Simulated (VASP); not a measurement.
Calculation: PBE GGA, VASP's PBE PAW potentials (set 64) (plane waves; VASP).

A VASP calculation is set up with these files.

### KPOINTS
```
Automatic mesh
0
Gamma
7 7 7
0 0 0
```

**POSCAR**
```
NiSi2
1.0
  0.0000000000   2.7050000000   2.7050000000
  2.7050000000   0.0000000000   2.7050000000
  2.7050000000   2.7050000000   0.0000000000
Si Ni
2 1
Cart
  1.4724999999   1.4025000001   1.3525000000
  4.0575000000   4.0575000000   4.0575000000
  0.0000000000   0.0000000000   0.0000000000
```

### INCAR
```
ALGO = Normal
EDIFF = 1E-6
EDIFFG = -0.01
ENCUT = 400
GGA = PE
IBRION = 2
ISIF = 2
ISMEAR = 1
LASPH = T
LCHARG = F
LMAXMIX = 4
LREAL = F
LWAVE = F
NELM = 100
NSW = 40
PREC = Accurate
SIGMA = 0.1
SYSTEM = NiSi2
```

POTCAR, in this order: Si Ni (PBE.64 set). Program: vasp_std.

Output

File OUTCAR:
```
 ion  position               nearest neighbor table
   1  0.237  0.263  0.281-   3 2.25   3 2.31   3 2.39   3 2.44   2 2.59   2 2.66   2 2.71   2 2.71
                             2 2.76   2 2.83
   2  0.750  0.750  0.750-   3 2.34   3 2.34   3 2.34   3 2.34   1 2.59   1 2.66   1 2.71   1 2.71
                             1 2.76   1 2.83
   3  0.000  0.000  0.000-   1 2.25   1 2.31   2 2.34   2 2.34   2 2.34   2 2.34   1 2.39   1 2.44
  LATTYP: Found a face centered cubic cell.
 ALAT       =     5.4100000000
 Subroutine PRICEL returns:
 Original cell was already a primitive cell.
 Subroutine GETGRP returns: Found  1 space group operations
The static configuration has the point symmetry C_1 .
The dynamic configuration has the point symmetry C_1 .
 Subroutine INISYM returns: Found  1 space group operations
 Subroutine IBZKPT returns following result:
 Found    172 irreducible k-points:

 Following reciprocal coordinates:
            Coordinates               Weight
  0.000000  0.000000  0.000000      1.000000
  0.142857  0.000000  0.000000      2.000000
  0.000000  0.142857  0.000000      2.000000
  0.000000  0.000000  0.142857      2.000000
  0.142857  0.142857  0.142857      2.000000
  0.285714  0.000000  0.000000      2.000000
  0.000000  0.285714  0.000000      2.000000
  0.000000  0.000000  0.285714      2.000000
  0.285714  0.285714  0.285714      2.000000
  0.428571  0.000000  0.000000      2.000000
  0.000000  0.428571  0.000000      2.000000
  0.000000  0.000000  0.428571      2.000000
  0.428571  0.428571  0.428571      2.000000
  0.142857  0.142857  0.000000      2.000000
  0.000000  0.142857  0.142857      2.000000
  0.142857  0.000000  0.142857      2.000000
  0.285714  0.142857  0.000000      2.000000
  0.000000  0.285714  0.142857      2.000000
  0.142857  0.000000  0.285714      2.000000
  0.142857  0.142857 -0.142857      2.000000
  0.285714  0.142857  0.285714      2.000000
  0.142857  0.285714  0.000000      2.000000
  0.142857 -0.142857 -0.142857      2.000000
  0.285714  0.285714  0.142857      2.000000
  0.000000  0.142857  0.285714      2.000000
 -0.142857  0.142857 -0.142857      2.000000
  0.142857  0.285714  0.285714      2.000000
  0.285714  0.000000  0.142857      2.000000
  0.428571  0.142857  0.000000      2.000000
  0.000000  0.428571  0.142857      2.000000
  0.142857  0.000000  0.428571      2.000000
  0.142857  0.142857 -0.285714      2.000000
  0.428571  0.285714  0.428571      2.000000
  0.142857  0.428571  0.000000      2.000000
  0.285714 -0.142857 -0.142857      2.000000
  0.428571  0.428571  0.285714      2.000000
  0.000000  0.142857  0.428571      2.000000
 -0.142857  0.285714 -0.142857      2.000000
  0.285714  0.428571  0.428571      2.000000
  0.428571  0.000000  0.142857      2.000000
   k-points           NKPTS =    172   k-points in BZ     NKDIM =    172   number of bands    NBANDS=     13
   number of dos      NEDOS =    301   number of ions     NIONS =      3
   total plane-waves  NPLWV =  21952
   dimension x,y,z NGX =    28 NGY =   28 NGZ =   28
   dimension x,y,z NGXF=    56 NGYF=   56 NGZF=   56
   ions per type =               2   1
   PREC   = accura    normal or accurate (medium, high low for compatibility)
   ISTART =      0    job   : 0-new  1-cont  2-samecut
   ICHARG =      2    charge: 1-file 2-atom 10-const
   ISPIN  =      1    spin polarized calculation?
   LNONCOLLINEAR =      F non collinear calculations
   LSORBIT =      F    spin-orbit coupling
   INIWAV =      1    electr: 0-lowe 1-rand  2-diag
   ENCUT  =  400.0 eV  29.40 Ry    5.42 a.u.   6.24  6.24  6.24*2*pi/ulx,y,z
   NELM   =    100;   NELMIN=  2; NELMDL= -5     # of ELM steps
   EDIFF  = 0.1E-05   stopping-criterion for ELM
...
```

File OSZICAR:
```
       N       E                     dE             d eps       ncg     rms          rms(c)
DAV:   1     0.612989503023E+02    0.61299E+02   -0.67428E+03  4536   0.115E+03
DAV:   2    -0.157761098678E+02   -0.77075E+02   -0.72464E+02  4697   0.228E+02
DAV:   3    -0.192504778611E+02   -0.34744E+01   -0.33894E+01  5691   0.539E+01
DAV:   4    -0.193199461553E+02   -0.69468E-01   -0.69315E-01  5256   0.744E+00
DAV:   5    -0.193218106064E+02   -0.18645E-02   -0.18640E-02  5849   0.126E+00    0.164E+01
DAV:   6    -0.239739829762E+02   -0.46522E+01   -0.53649E+01  4828   0.182E+02    0.251E+01
DAV:   7    -0.174147520627E+02    0.65592E+01   -0.15866E+01  5337   0.115E+02    0.403E+00
DAV:   8    -0.173545393521E+02    0.60213E-01   -0.22598E+00  6556   0.256E+01    0.263E+00
DAV:   9    -0.173076323771E+02    0.46907E-01   -0.26686E-01  5344   0.106E+01    0.569E-01
DAV:  10    -0.173070441897E+02    0.58819E-03   -0.76526E-03  6349   0.139E+00    0.310E-01
DAV:  11    -0.173070873356E+02   -0.43146E-04   -0.89875E-04  5397   0.371E-01    0.346E-02
DAV:  12    -0.173071193289E+02   -0.31993E-04   -0.54105E-05  5714   0.103E-01    0.236E-02
DAV:  13    -0.173071227048E+02   -0.33759E-05   -0.27439E-05  5220   0.106E-01    0.932E-03
DAV:  14    -0.173071230323E+02   -0.32750E-06   -0.16598E-06  4305   0.143E-02
   1 F= -.17307123E+02 E0= -.17306621E+02  d E =-.173071E+02
       N       E                     dE             d eps       ncg     rms          rms(c)
DAV:   1    -0.173616847643E+02   -0.54562E-01   -0.55335E+00  4532   0.183E+01    0.471E-01
DAV:   2    -0.173683689482E+02   -0.66842E-02   -0.86650E-02  6023   0.388E+00    0.381E-01
DAV:   3    -0.173671187610E+02    0.12502E-02   -0.60552E-03  5577   0.193E+00    0.241E-01
DAV:   4    -0.173661835478E+02    0.93521E-03   -0.16635E-03  5927   0.488E-01    0.499E-02
DAV:   5    -0.173661685061E+02    0.15042E-04   -0.21401E-04  5654   0.193E-01    0.199E-02
DAV:   6    -0.173661624442E+02    0.60619E-05   -0.18922E-05  5762   0.452E-02    0.911E-03
DAV:   7    -0.173661615610E+02    0.88324E-06   -0.55791E-06  5517   0.404E-02
   2 F= -.17366162E+02 E0= -.17365541E+02  d E =-.590385E-01
       N       E                     dE             d eps       ncg     rms          rms(c)
DAV:   1    -0.173737304278E+02   -0.75680E-02   -0.16865E+00  4642   0.100E+01    0.243E-01
DAV:   2    -0.173755305895E+02   -0.18002E-02   -0.23479E-02  5881   0.185E+00    0.164E-01
DAV:   3    -0.173753440699E+02    0.18652E-03   -0.13769E-03  5655   0.892E-01    0.135E-01
DAV:   4    -0.173750679447E+02    0.27613E-03   -0.66530E-04  5931   0.545E-01    0.170E-02
DAV:   5    -0.173750703767E+02   -0.24321E-05   -0.61246E-05  5357   0.657E-02    0.106E-02
DAV:   6    -0.173750680145E+02    0.23623E-05   -0.49532E-06  5700   0.245E-02    0.541E-03
DAV:   7    -0.173750677495E+02    0.26501E-06   -0.20001E-06  4246   0.241E-02
   3 F= -.17375068E+02 E0= -.17374372E+02  d E =-.679447E-01
       N       E                     dE             d eps       ncg     rms          rms(c)
DAV:   1    -0.173750793751E+02   -0.11361E-04   -0.52927E-03  4727   0.560E-01    0.132E-02
DAV:   2    -0.173750846479E+02   -0.52728E-05   -0.69533E-05  5854   0.973E-02    0.814E-03
DAV:   3    -0.173750834130E+02    0.12348E-05   -0.15967E-06  3843   0.127E-02    0.188E-03
DAV:   4    -0.173750834130E+02   -0.27285E-11   -0.41607E-07  2956   0.662E-03
   4 F= -.17375083E+02 E0= -.17374386E+02  d E =-.679604E-01
       N       E                     dE             d eps       ncg     rms          rms(c)
DAV:   1    -0.173770748765E+02   -0.19915E-02   -0.35247E-01  4582   0.455E+00    0.102E-01
DAV:   2    -0.173773401012E+02   -0.26522E-03   -0.38071E-03  5878   0.752E-01    0.679E-02
DAV:   3    -0.173773023164E+02    0.37785E-04   -0.25361E-04  5643   0.382E-01    0.591E-02
DAV:   4    -0.173772498698E+02    0.52447E-04   -0.13970E-04  5844   0.272E-01    0.583E-03
DAV:   5    -0.173772503155E+02   -0.44571E-06   -0.10771E-05  5352   0.310E-02    0.424E-03
DAV:   6    -0.173772499370E+02    0.37848E-06   -0.64658E-07  3364   0.990E-03
   5 F= -.17377250E+02 E0= -.17376547E+02  d E =-.216652E-02
       N       E                     dE             d eps       ncg     rms          rms(c)
DAV:   1    -0.173773542416E+02   -0.10393E-03   -0.29938E-02  4602   0.133E+00    0.295E-02
DAV:   2    -0.173773762150E+02   -0.21973E-04   -0.31671E-04  5878   0.212E-01    0.188E-02
DAV:   3    -0.173773717298E+02    0.44852E-05   -0.16923E-05  5670   0.905E-02    0.143E-02
DAV:   4    -0.173773692144E+02    0.25154E-05   -0.12227E-05  5786   0.867E-02    0.355E-03
DAV:   5    -0.173773690745E+02    0.13987E-06   -0.80576E-07  2916   0.203E-02
   6 F= -.17377369E+02 E0= -.17376666E+02  d E =-.228566E-02
       N       E                     dE             d eps       ncg     rms          rms(c)
DAV:   1    -0.173773684302E+02    0.78419E-06   -0.23557E-04  4732   0.118E-01    0.268E-03
DAV:   2    -0.173773686320E+02   -0.20183E-06   -0.26176E-06  5008   0.202E-02
   7 F= -.17377369E+02 E0= -.17376666E+02  d E =-.228522E-02
       N       E                     dE             d eps       ncg     rms          rms(c)
DAV:   1    -0.173773977781E+02   -0.29348E-04   -0.63104E-03  4502   0.606E-01    0.130E-02
DAV:   2    -0.173774011320E+02   -0.33540E-05   -0.54897E-05  5943   0.905E-02    0.848E-03
DAV:   3    -0.173774002502E+02    0.88184E-06   -0.34855E-06  5103   0.436E-02
   8 F= -.17377400E+02 E0= -.17376697E+02  d E =-.316182E-04
```

File OUTCAR:
```
------------------------ aborting loop because EDIFF is reached ----------------------------------------
  FORCE on cell =-STRESS in cart. coord.  units (eV):
  Direction    XX          YY          ZZ          XY          YZ          ZX
  --------------------------------------------------------------------------------------
  Total        0.5514211      0.5514356      0.5513892     -0.0052675      0.0053578      0.0024347
  in kB       22.3183547     22.3189389     22.3170634     -0.2131993      0.2168545      0.0985436
  external PRESSURE =      22.3181190 kB  Pullay stress =       0.0000000 kB
  volume of cell :       39.59
      direct lattice vectors                 reciprocal lattice vectors
     0.000000000  2.705000000  2.705000000    -0.184842884  0.184842884  0.184842884
     2.705000000  0.000000000  2.705000000     0.184842884 -0.184842884  0.184842884
     2.705000000  2.705000000  0.000000000     0.184842884  0.184842884 -0.184842884
 POSITION                                       TOTAL-FORCE (eV/Angst)
 -----------------------------------------------------------------------------------
      1.39215      1.36903      1.35269         0.004757      0.001828     -0.001677
      4.09776      4.07430      4.05716        -0.002189     -0.001339      0.004395
      0.04010      2.72167      2.70515        -0.002568     -0.000489     -0.002717
 -----------------------------------------------------------------------------------
    total drift:                               -0.001620     -0.000619     -0.000600
  FREE ENERGIE OF THE ION-ELECTRON SYSTEM (eV)
  ---------------------------------------------------
  free  energy   TOTEN  =       -17.3774002502 eV

  energy  without entropy=      -17.3752891834  energy(sigma->0) =      -17.37669656

 reached required accuracy - stopping structural energy minimisation
```
(Selected blocks of OUTCAR.)

**CONTCAR**
```
NiSi2
   1.00000000000000
     0.0000000000000000    2.7050000000000001    2.7050000000000001
     2.7050000000000001    0.0000000000000000    2.7050000000000001
     2.7050000000000001    2.7050000000000001    0.0000000000000000
  Si              Ni
     2     1
Direct
     0.2457609962110637    0.2543085977390991    0.2603483686091541
     0.7456025311262641    0.7542720196877035    0.7606098190780337
     0.9956974708626729    0.0043583843731968    0.0104651025128152
```

File OUTCAR:
```
 val. band max:       10.3041076661   @ k =   0.1429  -0.4286  -0.4286

 cond. band min:      10.3737884883   @ k =   0.0000   0.2857   0.4286


 Fermi energy:        10.3522319984

 k-point     1 :       0.0000    0.0000    0.0000
  band No.  band energies     occupation
      1      -3.4107      2.00000
      2       5.2279      2.00000
      3       5.2282      2.00000
      4       5.2289      2.00000
      5       6.9154      2.00000
      6       6.9154      2.00000
      7      10.1022      2.00231
      8      12.1125     -0.00000
      9      12.1128     -0.00000
     10      12.1129     -0.00000
     11      12.7065      0.00000
     12      12.7076      0.00000
     13      12.7108      0.00000

 k-point     2 :       0.1429    0.0000    0.0000
  band No.  band energies     occupation
      1      -3.1094      2.00000
      2       4.6286      2.00000
      3       5.3209      2.00000
      4       5.3215      2.00000
      5       6.8666      2.00000
      6       6.8666      2.00000
      7       9.3158      2.00000
      8      11.0405     -0.00000
      9      11.1393     -0.00000
     10      11.1413     -0.00000
     11      13.4113      0.00000
     12      13.4117      0.00000
     13      14.4761      0.00000

 k-point     3 :       0.0000    0.1429    0.0000
  band No.  band energies     occupation
      1      -3.1094      2.00000
      2       4.6288      2.00000
      3       5.3207      2.00000
      4       5.3213      2.00000
      5       6.8666      2.00000
      6       6.8667      2.00000
      7       9.3161      2.00000
      8      11.0407     -0.00000
      9      11.1393     -0.00000
     10      11.1416     -0.00000
     11      13.4104      0.00000
     12      13.4108      0.00000
     13      14.4764      0.00000

 k-point     4 :       0.0000    0.0000    0.1429
  band No.  band energies     occupation
      1      -3.1094      2.00000
      2       4.6293      2.00000
      3       5.3204      2.00000
...
```

The compound is NiSi2 in the fluorite structure. In the starting cell atoms are displaced from their ideal sites. This run relaxes the ions in a fixed cell. The run is not spin-polarised, so no magnetic state was tried.
